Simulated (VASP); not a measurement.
# GaS monolayer under biaxial strain

Aim: strain GaS monolayer in both directions of its plane and follow energy, thickness and gap.

Calculated with VASP 6.6.1; PBE with D3(BJ); plane waves and PAW (Ga, S), in the first sound run; inputs show where later runs differ.

### 1. The starting structure

The cell holds 4 atoms: 2 Ga and 2 S. Its edges and angles: a = 3.640 Å, b = 3.640 Å, c = 22.000 Å, α = 90.0°, β = 90.0°, γ = 120.0°. Vacuum lies along c.

Coordinates:

```xyz
4
Lattice="3.6400 0.0000 0.0000 -1.8200 3.1523 0.0000 0.0000 0.0000 22.0000" Properties=species:S:1:pos:R:3
Ga    0.0000    2.1016    9.7650
Ga    0.0000    2.1016   12.2350
S     1.8200    1.0508    8.6750
S     1.8200    1.0508   13.3250
```

### 2. Relaxing the monolayer

The sheet's cell relaxes in its plane with the atoms, while the vacuum is kept.

INCAR

```
SYSTEM = GaS
PREC = Normal
ENCUT = 350
EDIFF = 1E-06
NELM = 120
ISMEAR = 0
SIGMA = 0.03
LREAL = .FALSE.
ALGO = Normal
GGA = PE
IVDW = 12
NBANDS = 15
LORBIT = 11
LWAVE = .FALSE.
LCHARG = .FALSE.
KPAR = 4
IBRION = 2
NSW = 50
ISIF = 3
EDIFFG = -0.015
POTIM = 0.4
IDIPOL = 3
LDIPOL = .TRUE.
DIPOL = 0.5 0.5 0.5
LATTICE_CONSTRAINTS = .TRUE. .TRUE. .FALSE.
```

POSCAR

```
GaS
1.0
    3.6400000000      0.0000000000      0.0000000000
   -1.8200000000      3.1523324698      0.0000000000
    0.0000000000      0.0000000000     22.0000000000
Ga S
2 2
Direct
    0.3333333333      0.6666666667      0.4438636364
    0.3333333333      0.6666666667      0.5561363636
    0.6666666667      0.3333333333      0.3943181818
    0.6666666667      0.3333333333      0.6056818182
```

KPOINTS

```
Automatic mesh
0
Gamma
12 12 1
0 0 0
```

The projector-augmented-wave data sets are Ga and S (PBE family, release 64).

On the command line:

```console
$ mpirun -np 4 vasp_std
```

The log of the run:

```text
[banner, memory and clock lines left out]
running    4 mpi-ranks, on    1 nodes
 distrk:  each k-point on    1 cores,    4 groups
 distr:  one band on    1 cores,    1 groups

 POSCAR found type information on POSCAR GaS
 POSCAR found :  2 types and       4 ions
 LDA part: xc-table for (Slater+PW92), standard interpolation
 POSCAR, INCAR and KPOINTS ok, starting setup
 FFT: planning ... GRIDC
 FFT: planning ... GRID_SOFT
 FFT: planning ... GRID
 WAVECAR not read
 entering main loop
       N       E                     dE             d eps       ncg     rms          rms(c)
DAV:   1     0.108722446121E+03    0.10872E+03   -0.47583E+03   570   0.628E+02
DAV:   2    -0.270081848281E+01   -0.11142E+03   -0.10491E+03   843   0.144E+02
DAV:   3    -0.168140675226E+02   -0.14113E+02   -0.13968E+02   766   0.591E+01
DAV:   4    -0.172097528799E+02   -0.39569E+00   -0.39498E+00   790   0.121E+01
DAV:   5    -0.172204080270E+02   -0.10655E-01   -0.10653E-01   780   0.197E+00    0.896E+00
DAV:   6    -0.167481652828E+02    0.47224E+00   -0.79321E-01   731   0.469E+00    0.599E+00
DAV:   7    -0.166909113006E+02    0.57254E-01   -0.40765E-01   759   0.322E+00    0.101E+00
DAV:   8    -0.166827300568E+02    0.81812E-02   -0.38558E-02   780   0.114E+00    0.534E-01
DAV:   9    -0.166830788476E+02   -0.34879E-03   -0.49867E-03   822   0.446E-01    0.171E-01
DAV:  10    -0.166829877244E+02    0.91123E-04   -0.49978E-04   745   0.134E-01    0.864E-02
DAV:  11    -0.166830327956E+02   -0.45071E-04   -0.21311E-04   787   0.864E-02    0.253E-02
DAV:  12    -0.166830660218E+02   -0.33226E-04   -0.10371E-05   696   0.183E-02    0.294E-02
DAV:  13    -0.166831823366E+02   -0.11631E-03   -0.29155E-05   654   0.233E-02    0.733E-03
DAV:  14    -0.166832274409E+02   -0.45104E-04   -0.50011E-06   766   0.991E-03    0.116E-02
DAV:  15    -0.166833006306E+02   -0.73190E-04   -0.82667E-06   703   0.119E-02    0.643E-03
DAV:  16    -0.166833056242E+02   -0.49936E-05   -0.60419E-07   656   0.404E-03    0.334E-03
DAV:  17    -0.166833152254E+02   -0.96012E-05   -0.65157E-07   537   0.415E-03    0.240E-03
DAV:  18    -0.166833176110E+02   -0.23856E-05   -0.13703E-07   635   0.207E-03    0.155E-03
DAV:  19    -0.166833207160E+02   -0.31050E-05   -0.23122E-07   558   0.179E-03    0.501E-04
DAV:  20    -0.166833220079E+02   -0.12919E-05   -0.29543E-08   586   0.819E-04    0.689E-04
DAV:  21    -0.166833240285E+02   -0.20206E-05   -0.67253E-08   530   0.904E-04    0.309E-04
DAV:  22    -0.166833247578E+02   -0.72929E-06   -0.13329E-08   586   0.511E-04
   1 F= -.17497979E+02 E0= -.17497979E+02  d E =-.174980E+02
 curvature:   0.00 expect dE= 0.000E+00 dE for cont linesearch  0.000E+00
 trial: gam= 0.00000 g(F)=  0.337E-03 g(S)=  0.144E-01 ort = 0.000E+00 (trialstep = 0.100E+01)
 search vector abs. value=  0.147E-01
 bond charge predicted
       N       E                     dE             d eps       ncg     rms          rms(c)
DAV:   1    -0.166910445101E+02   -0.77205E-02   -0.42032E-01   626   0.372E+00    0.887E-01
DAV:   2    -0.166779197039E+02    0.13125E-01   -0.28808E-02   773   0.109E+00    0.347E-01
DAV:   3    -0.166760289067E+02    0.18908E-02   -0.10511E-02   654   0.512E-01    0.121E-01
DAV:   4    -0.166758095131E+02    0.21939E-03   -0.35136E-04   766   0.133E-01    0.836E-02
DAV:   5    -0.166757055088E+02    0.10400E-03   -0.21303E-04   759   0.840E-02    0.465E-02
DAV:   6    -0.166757126156E+02   -0.71068E-05   -0.31773E-05   787   0.299E-02    0.129E-02
DAV:   7    -0.166757092887E+02    0.33268E-05   -0.16317E-05   710   0.225E-02    0.589E-03
DAV:   8    -0.166757106322E+02   -0.13435E-05   -0.72279E-07   518   0.532E-03    0.283E-03
DAV:   9    -0.166757138515E+02   -0.32193E-05   -0.41955E-07   502   0.353E-03    0.295E-03
DAV:  10    -0.166757147682E+02   -0.91677E-06   -0.64467E-08   621   0.176E-03
   2 F= -.17505532E+02 E0= -.17505532E+02  d E =-.755314E-02
[...]
3 F= -.17505537E+02 E0= -.17505537E+02  d E =-.755775E-02
[...]
4 F= -.17507061E+02 E0= -.17507061E+02  d E =-.152428E-02
[...]
5 F= -.17507098E+02 E0= -.17507098E+02  d E =-.156102E-02
 curvature:  -0.69 expect dE=-0.205E-04 dE for cont linesearch -0.930E-08
 ZBRENT: extrapolating
 opt :   1.2130  next Energy=   -17.507098 (dE=-0.156E-02)
 bond charge predicted
       N       E                     dE             d eps       ncg     rms          rms(c)
DAV:   1    -0.166737916704E+02    0.67339E-04   -0.19456E-05   710   0.248E-02    0.359E-03
DAV:   2    -0.166737914498E+02    0.22063E-06   -0.12301E-06   517   0.692E-03
   6 F= -.17507097E+02 E0= -.17507097E+02  d E =-.156027E-02
 curvature:  -0.72 expect dE=-0.219E-04 dE for cont linesearch -0.768E-06
 trial: gam= 0.04056 g(F)=  0.277E-04 g(S)=  0.285E-05 ort =-0.575E-04 (trialstep = 0.104E+01)
 search vector abs. value=  0.310E-04
 reached required accuracy - stopping structural energy minimisation
```

It took 40 s on 4 MPI ranks of Intel Xeon Platinum 8488C (Sapphire Rapids), shared host; peak memory 0.87 GiB.

Lines that name or quote the potential files are left out of all logs, and their timing lines are given in words.

Parts of OUTCAR (step 2):

```text
ion  position               nearest neighbor table
   1  0.333  0.667  0.444-   3 2.37   3 2.37   3 2.37   2 2.47
   2  0.333  0.667  0.556-   4 2.37   4 2.37   4 2.37   1 2.47
   3  0.667  0.333  0.394-   1 2.37   1 2.37   1 2.37
   4  0.667  0.333  0.606-   2 2.37   2 2.37   2 2.37

  LATTYP: Found a hexagonal cell.
 ALAT       =     3.6400000000
 C/A-ratio  =     6.0439560440

 Subroutine GETGRP returns: Found 12 space group operations
 (whereof 12 operations were pure point group operations)

The static configuration has the point symmetry D_3h.

 Found     19 irreducible k-points:

   k-points           NKPTS =     19   k-points in BZ     NKDIM =     19   number of bands    NBANDS=     15

   dimension x,y,z NGX =    18 NGY =   18 NGZ =  108
   dimension x,y,z NGXF=    36 NGYF=   36 NGZF=  216

   ENCUT  =  350.0 eV  25.72 Ry    5.07 a.u.   5.55  5.55 33.56*2*pi/ulx,y,z

   NELECT =      18.0000    total number of electrons

 k-points in reciprocal lattice and weights: Automatic mesh
   0.00000000  0.00000000  0.00000000       0.007
   0.08333333 -0.00000000  0.00000000       0.042
   0.16666667  0.00000000  0.00000000       0.042
   0.25000000  0.00000000  0.00000000       0.042
   0.33333333  0.00000000  0.00000000       0.042
   0.41666667  0.00000000  0.00000000       0.042
   0.50000000  0.00000000  0.00000000       0.021
   0.08333333  0.08333333  0.00000000       0.042
   0.16666667  0.08333333  0.00000000       0.083
[...]
0.33333333  0.25000000  0.00000000       0.083
   0.33333333  0.33333333  0.00000000       0.014

 Edisp (eV)   -0.83324

 dipolmoment           0.000000      0.000000      0.000000 electrons x Angstroem

 average (electrostatic) potential at core
       1 -20.0787       2 -20.0787       3 -94.1786       4 -94.1786

 E-fermi :  -3.2693

 k-point     1 :       0.0000    0.0000    0.0000
  band No.  band energies     occupation
    ...
      5      -4.2106      2.00000
      6      -4.2106      2.00000
      7      -4.1176      2.00000
      8      -4.1176      2.00000
      9      -3.5095      2.00000
     10      -0.8026      0.00000
     11       0.2776      0.00000
     12       2.0202      0.00000
     13       2.0202      0.00000
     14       2.4603      0.00000
    ...

 k-point     2 :       0.0833   -0.0000    0.0000
  band No.  band energies     occupation
    ...
      5      -4.7135      2.00000
      6      -4.5937      2.00000
      7      -4.3205      2.00000
      8      -4.2153      2.00000
      9      -3.4410      2.00000
     10      -0.4091      0.00000
     11       0.6565      0.00000
     12       1.6724      0.00000
     13       2.1491      0.00000
     14       2.5152      0.00000
    ...

 k-point     3 :       0.1667    0.0000    0.0000
  band No.  band energies     occupation
    ...
      5      -5.6735      2.00000
      6      -5.3991      2.00000
      7      -4.5953      2.00000
      8      -4.4621      2.00000
      9      -3.4051      2.00000
     10       0.1378      0.00000
     11       0.5274      0.00000
     12       1.8878      0.00000
     13       2.4152      0.00000
     14       2.4173      0.00000
    ...

 Edisp (eV)   -0.83331

  Total      -0.01215    -0.01215     0.07985     0.00000     0.00000     0.00000
  in kB      -0.07873    -0.07873     0.51720     0.00000     0.00000     0.00000
  external pressure =        0.12 kB  Pullay stress =        0.00 kB

  energy-cutoff  :      350.00
  volume of cell :      247.36
      direct lattice vectors                 reciprocal lattice vectors
     3.603162774  0.000000000  0.000000000     0.277533951  0.160234301  0.000000000
    -1.801581387  3.120430497  0.000000000     0.000000000  0.320468602  0.000000000
     0.000000000  0.000000000 22.000000000     0.000000000  0.000000000  0.045454545

 POSITION                                       TOTAL-FORCE (eV/Angst)
 -----------------------------------------------------------------------------------
     -0.00000      2.08029      9.77429        -0.000000     -0.000000     -0.013432
     -0.00000      2.08029     12.22571         0.000000     -0.000000      0.013432
      1.80158      1.04014      8.67343         0.000000     -0.000000     -0.013378
      1.80158      1.04014     13.32657        -0.000000      0.000000      0.013378
 -----------------------------------------------------------------------------------
    total drift:                                0.000001     -0.000001      0.000000

  FREE ENERGIE OF THE ION-ELECTRON SYSTEM (eV)
  ---------------------------------------------------
  free  energy   TOTEN  =       -17.5070973271 eV

  energy  without entropy=      -17.5070973271  energy(sigma->0) =      -17.50709733

 reached required accuracy - stopping structural energy minimisation

 vacuum level on the upper side and lower side of the slab         2.811         2.811

 total charge
# of ion       s       p       d       tot
------------------------------------------
    1        1.081   1.149   0.159   2.389
    2        1.081   1.149   0.159   2.389
    3        1.349   2.371   0.000   3.720
    4        1.349   2.371   0.000   3.720
--------------------------------------------------
tot          4.860   7.039   0.318  12.217

[... 3 further parts left out ...]
```

The gap is read on the k-mesh alone, so it is an upper bound where the band edges lie off the mesh. The data set Ga keeps the semicore shell frozen, which is cheaper and a little less accurate. The run keeps the 12 symmetry operations of its start, so it cannot find a distortion of lower symmetry.

Step by step:

```
step  energy less that of the first step (eV)  largest force (eV/Å)  pressure (GPa)  volume (Å³)
   1                                   0.0000                0.0550           -0.44       252.44
   2                                  -0.0076                0.1607            0.00       248.25
   3                                  -0.0076                0.1618            0.00       248.22
   4                                  -0.0091                0.0270            0.01       247.51
   5                                  -0.0091                0.0157            0.01       247.37
   6                                  -0.0091                0.0134            0.01       247.36
```

| cell as run | before | after | change |
| --- | --- | --- | --- |
| a (Å) | 3.640 | 3.603 | -1.0 % |
| b (Å) | 3.640 | 3.603 | -1.0 % |

The relaxed structure:

```
Ga S
1.0
     3.60316    0.00000    0.00000
    -1.80158    3.12043    0.00000
     0.00000    0.00000   22.00000
Ga S
2 2
Cartesian
  0.0000 2.0803 9.7743
  0.0000 2.0803 12.2257
  1.8016 1.0401 8.6734
  1.8016 1.0401 13.3266
```

This step gave:

```yaml
electronic_cycles: 46
electrons: 18
free_energy_toten: -17.51 eV
fermi_energy: -3.269 eV
metallic: no
dipole_moment: 0, 0, 0 e·Å
gap_on_the_k_mesh: 2.543 eV
least_direct_gap_on_the_k_mesh: 2.707 eV
```

The run ended after 6 ionic steps, 0.009 eV below its first step, once forces and stress met EDIFFG = -0.015.

### 3. A second relaxation

The plane waves were chosen for the start cell, so the relaxation is repeated from its end.

Edit INCAR of step 2 so:

```diff
@@ -17,3 +17,3 @@
 IBRION = 2
-NSW = 50
+NSW = 30
 ISIF = 3
```

POSCAR

```
GaS
1.0
    3.6031627743      0.0000000000      0.0000000000
   -1.8015813871      3.1204304965      0.0000000000
    0.0000000000      0.0000000000     22.0000000000
Ga S
2 2
Direct
    0.3333333333      0.6666666667      0.4442858712
    0.3333333333      0.6666666667      0.5557141288
    0.6666666667      0.3333333333      0.3942470002
    0.6666666667      0.3333333333      0.6057529998
```

KPOINTS is that of step 2.

On the command line:

```console
$ mpirun -np 4 vasp_std
```

The log of the run:

```text
[... set-up lines as in an earlier step ...]
 entering main loop
       N       E                     dE             d eps       ncg     rms          rms(c)
DAV:   1     0.106752353491E+03    0.10675E+03   -0.47779E+03   570   0.628E+02
DAV:   2    -0.309836539498E+01   -0.10985E+03   -0.10293E+03   844   0.140E+02
DAV:   3    -0.168410807003E+02   -0.13743E+02   -0.13601E+02   745   0.583E+01
DAV:   4    -0.172036816003E+02   -0.36260E+00   -0.36187E+00   819   0.116E+01
DAV:   5    -0.172127193738E+02   -0.90378E-02   -0.90370E-02   768   0.182E+00    0.919E+00
DAV:   6    -0.167432289528E+02    0.46949E+00   -0.77425E-01   766   0.463E+00    0.613E+00
DAV:   7    -0.166819392928E+02    0.61290E-01   -0.42131E-01   745   0.329E+00    0.101E+00
DAV:   8    -0.166731464528E+02    0.87928E-02   -0.41198E-02   773   0.117E+00    0.570E-01
DAV:   9    -0.166733926933E+02   -0.24624E-03   -0.50026E-03   822   0.445E-01    0.168E-01
DAV:  10    -0.166732831873E+02    0.10951E-03   -0.55365E-04   780   0.141E-01    0.103E-01
DAV:  11    -0.166732970305E+02   -0.13843E-04   -0.22593E-04   794   0.884E-02    0.257E-02
DAV:  12    -0.166733298015E+02   -0.32771E-04   -0.12926E-05   731   0.202E-02    0.322E-02
DAV:  13    -0.166734573057E+02   -0.12750E-03   -0.36419E-05   640   0.261E-02    0.807E-03
DAV:  14    -0.166735089561E+02   -0.51650E-04   -0.55009E-06   780   0.109E-02    0.109E-02
DAV:  15    -0.166735960703E+02   -0.87114E-04   -0.88265E-06   703   0.127E-02    0.744E-03
DAV:  16    -0.166736015605E+02   -0.54902E-05   -0.75174E-07   656   0.450E-03    0.429E-03
DAV:  17    -0.166736124667E+02   -0.10906E-04   -0.78650E-07   537   0.452E-03    0.243E-03
DAV:  18    -0.166736154156E+02   -0.29489E-05   -0.18360E-07   614   0.224E-03    0.181E-03
DAV:  19    -0.166736186323E+02   -0.32167E-05   -0.18375E-07   558   0.177E-03    0.627E-04
DAV:  20    -0.166736202194E+02   -0.15870E-05   -0.35230E-08   593   0.932E-04    0.742E-04
DAV:  21    -0.166736220594E+02   -0.18401E-05   -0.50011E-08   530   0.811E-04    0.386E-04
DAV:  22    -0.166736230287E+02   -0.96926E-06   -0.19678E-08   593   0.533E-04
   1 F= -.17506929E+02 E0= -.17506929E+02  d E =-.175069E+02
 curvature:   0.00 expect dE= 0.000E+00 dE for cont linesearch  0.000E+00
 trial: gam= 0.00000 g(F)=  0.279E-04 g(S)=  0.974E-06 ort = 0.000E+00 (trialstep = 0.100E+01)
 search vector abs. value=  0.288E-04
 reached required accuracy - stopping structural energy minimisation
```

Elapsed: 11 s, on 4 MPI ranks; peak memory 0.79 GiB; 41 s of CPU time.

Parts of OUTCAR (step 3):

```text
  LATTYP: Found a hexagonal cell.
 ALAT       =     3.6031627743
 C/A-ratio  =     6.1057469168

The static configuration has the point symmetry D_3h.

 Found     19 irreducible k-points:

   dimension x,y,z NGX =    16 NGY =   16 NGZ =  108
   dimension x,y,z NGXF=    32 NGYF=   32 NGZF=  216

   ENCUT  =  350.0 eV  25.72 Ry    5.07 a.u.   5.50  5.50 33.56*2*pi/ulx,y,z

   NELECT =      18.0000    total number of electrons

 E-fermi :  -3.2686

 k-point     1 :       0.0000    0.0000    0.0000
  band No.  band energies     occupation
    ...
      5      -4.2100      2.00000
      6      -4.2100      2.00000
      7      -4.1170      2.00000
      8      -4.1170      2.00000
      9      -3.5091      2.00000
     10      -0.8021      0.00000
     11       0.2784      0.00000
     12       2.0210      0.00000
     13       2.0210      0.00000
     14       2.4738      0.00000
    ...

 k-point     2 :       0.0833    0.0000    0.0000
  band No.  band energies     occupation
    ...
      5      -4.7129      2.00000
      6      -4.5932      2.00000
      7      -4.3199      2.00000
      8      -4.2147      2.00000
      9      -3.4406      2.00000
     10      -0.4086      0.00000
     11       0.6571      0.00000
     12       1.6732      0.00000
     13       2.1498      0.00000
     14       2.5260      0.00000
    ...

 Edisp (eV)   -0.83331

  Total      -0.00710    -0.00710     0.07973    -0.00000    -0.00000     0.00000
  in kB      -0.04602    -0.04602     0.51644    -0.00000    -0.00000     0.00000
  external pressure =        0.14 kB  Pullay stress =        0.00 kB

 POSITION                                       TOTAL-FORCE (eV/Angst)
 -----------------------------------------------------------------------------------
     -0.00000      2.08029      9.77429         0.000000     -0.000000     -0.013790
     -0.00000      2.08029     12.22571         0.000000     -0.000000      0.013790
      1.80158      1.04014      8.67343        -0.000000     -0.000000     -0.013067
      1.80158      1.04014     13.32657         0.000000      0.000000      0.013067
 -----------------------------------------------------------------------------------
    total drift:                                0.000012     -0.000007      0.000000

  FREE ENERGIE OF THE ION-ELECTRON SYSTEM (eV)
  ---------------------------------------------------
  free  energy   TOTEN  =       -17.5069289061 eV

  energy  without entropy=      -17.5069289061  energy(sigma->0) =      -17.50692891

 vacuum level on the upper side and lower side of the slab         2.790         2.790

[... 6 parts as in an earlier step ...]

[... 7 further parts left out ...]
```

Little changed from the start: no atom moved by 0.005 Å and no cell edge by 0.1 %.

This step gave:

```yaml
electronic_cycles: 22
```

The start already met the threshold, so nothing moved.

[end of part 1 of 7]

[Lines on the potential files, build, host, timing and source positions are cut from VASP's logs without a mark.]

[Logs are printed without paths, hosts, clocks, repeated set-up lines and the standing remarks that a program may print on its own settings, such as how far it seeks lower states.]

[Hosts, paths, dates, database ids (printed as entryN), source tags and the programs' standing remarks are cut or masked in the printed files.]

[Runs that stopped without an error message from VASP are left out.]

[In band tables of VASP the shares of atoms and orbitals are scaled to a sum of 1 inside the atoms' spheres.]
